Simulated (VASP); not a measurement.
Computed with PBEsol GGA, VASP's PBE PAW potentials (set 64) (plane waves; VASP 6.6.1). For the first row: Run with 400 eV cut-off, 4×4×4 Γ-centred mesh, tetrahedra with Blöchl corrections, potentials Ba_sv Si.

```csv
system,energy (eV/atom)
BaSi2 (space group P4_332),-4.9501
Ba (bcc),-2.1495
Si (diamond),-5.7459
```

The references are the elements' solids at the same level; no temperature or zero-point terms are added.

**Question.** What is the formation energy per atom of BaSi$_{2}$?

**Answer.** The references average (4×(-2.1495) + 8×(-5.7459))/12 = -4.5471 eV, so the formation energy is -4.9501 − (-4.5471) = -0.403 eV/atom.
